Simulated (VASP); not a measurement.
These are PBE GGA + U (Dudarev), VASP's PBE PAW potentials (set 64) (plane waves; VASP) values and carry that method's errors.

The input files of a VASP run:

File POSCAR:
```
Li(CuP)2
1
   -1.9254100000     1.9254100000     4.7325900000
    1.9254100000    -1.9254100000     4.7325900000
    1.9254100000     1.9254100000    -4.7325900000
Li Cu P
1 2 2
Direct
  0.0000000000   0.0000000000   0.0000000000
  0.7500000000   0.2500000000   0.5000000000
  0.2500000000   0.7500000000   0.5000000000
  0.6126600000   0.6126600000   0.0000000000
  0.3873400000   0.3873400000   0.0000000000
```

### INCAR
```
SYSTEM  =  Li(CuP)2
PREC  =  Accurate; ENCUT  =  520; LREAL  =  .False.
LASPH  =  .True.
EDIFF  =  1E-6; NELM  =  100; ALGO  =  Normal
LMAXMIX  =  4
ISMEAR  =  1; SIGMA  =  0.1
GGA  =  PE
LDAUL  =  -1 2 -1
LDAUU  =  0 3.0 0
LDAUJ  =  0 0 0
LDAU  =  .True.; LDAUTYPE  =  2; LDAUPRINT  =  1
ISIF  =  2
LWAVE  =  .False.; LCHARG  =  .False.; LORBIT  =  10
```

KPOINTS:
```
Automatic mesh
0
G
  10 10 10
0 0 0
```

POTCAR, in this order: Li_sv Cu P (PBE.64 set). Program: vasp_std.

Output of the run:

**OSZICAR**
```
       N       E                     dE             d eps       ncg     rms          rms(c)
DAV:   1     0.241605228174E+03    0.24161E+03   -0.15016E+04  4284   0.209E+03
DAV:   2     0.491935181738E+00   -0.24111E+03   -0.23573E+03  4284   0.383E+02
DAV:   3    -0.205500187855E+02   -0.21042E+02   -0.20514E+02  5698   0.135E+02
DAV:   4    -0.219288358370E+02   -0.13788E+01   -0.13713E+01  7851   0.301E+01
DAV:   5    -0.219574647662E+02   -0.28629E-01   -0.28611E-01  5840   0.394E+00    0.137E+01
DAV:   6    -0.217130462090E+02    0.24442E+00   -0.40841E+01  5709   0.177E+02    0.980E+00
DAV:   7    -0.196944563845E+02    0.20186E+01   -0.10152E+01  5348   0.942E+01    0.411E+00
DAV:   8    -0.197350239157E+02   -0.40568E-01   -0.13845E+00  6903   0.199E+01    0.218E+00
DAV:   9    -0.197061548148E+02    0.28869E-01   -0.17137E-01  6844   0.105E+01    0.461E-01
DAV:  10    -0.197069069558E+02   -0.75214E-03   -0.10075E-02  5904   0.844E-01    0.260E-01
DAV:  11    -0.197068187002E+02    0.88256E-04   -0.42449E-03  6907   0.190E+00    0.977E-02
DAV:  12    -0.197066936774E+02    0.12502E-03   -0.91679E-04  6926   0.614E-01    0.747E-02
DAV:  13    -0.197066750119E+02    0.18665E-04   -0.75690E-05  7496   0.141E-01    0.425E-02
DAV:  14    -0.197066650922E+02    0.99197E-05   -0.44538E-05  7050   0.152E-01    0.905E-03
DAV:  15    -0.197066654966E+02   -0.40436E-06   -0.71236E-06  5405   0.183E-02
   1 F= -.19706665E+02 E0= -.19706708E+02  d E =0.127412E-03
```

**OUTCAR**
```
------------------------ aborting loop because EDIFF is reached ----------------------------------------
  FORCE on cell =-STRESS in cart. coord.  units (eV):
  Direction    XX          YY          ZZ          XY          YZ          ZX
  --------------------------------------------------------------------------------------
  Total        1.1616928      1.1616928      1.3993262      0.0000000     -0.0000000      0.0000000
  in kB       26.5214061     26.5214061     31.9465702      0.0000000     -0.0000000      0.0000000
  external PRESSURE =      28.3297941 kB  Pullay stress =       0.0000000 kB
  volume of cell :       70.18
      direct lattice vectors                 reciprocal lattice vectors
    -1.925410000  1.925410000  4.732590000     0.000000000  0.259684950  0.105650394
     1.925410000 -1.925410000  4.732590000     0.259684950  0.000000000  0.105650394
     1.925410000  1.925410000 -4.732590000     0.259684950  0.259684950  0.000000000
 POSITION                                       TOTAL-FORCE (eV/Angst)
 -----------------------------------------------------------------------------------
      0.00000      0.00000      0.00000        -0.000000     -0.000000      0.000000
      0.00000      1.92541      2.36630        -0.000000     -0.000000      0.000000
      1.92541      0.00000      2.36630        -0.000000     -0.000000      0.000000
      0.00000      0.00000      5.79894         0.000000      0.000000     -0.096124
      0.00000      0.00000      3.66624        -0.000000     -0.000000      0.096124
 -----------------------------------------------------------------------------------
    total drift:                               -0.000000     -0.000000      0.000000
  FREE ENERGIE OF THE ION-ELECTRON SYSTEM (eV)
  ---------------------------------------------------
  free  energy   TOTEN  =       -19.7066654966 eV

  energy  without entropy=      -19.7067929081  energy(sigma->0) =      -19.70670797

 total charge

# of ion       s       p       d       tot
------------------------------------------
    1        2.005   0.036   0.000   2.041
    2        0.423   0.455   9.282  10.161
    3        0.423   0.455   9.282  10.161
    4        1.012   1.490   0.000   2.502
    5        1.012   1.490   0.000   2.502
--------------------------------------------------
tot          4.875   3.926  18.565  27.366
```
(Selected blocks of OUTCAR.)

The structure comes from a computed database's Cu2LiP2 entry (I4/mmm); how it stands against other phases isn't given here. The cell was not relaxed at this level. The run is one of a series of settings (LDAU = .TRUE., LDAUJ = 0 0 0, LDAUL = -1 2 -1, LDAUTYPE = 2, LDAUU = 0 3.0 0 against the base run), some of them coarse on purpose. The electron count is odd and the run is not spin-polarised, which forces a metal.
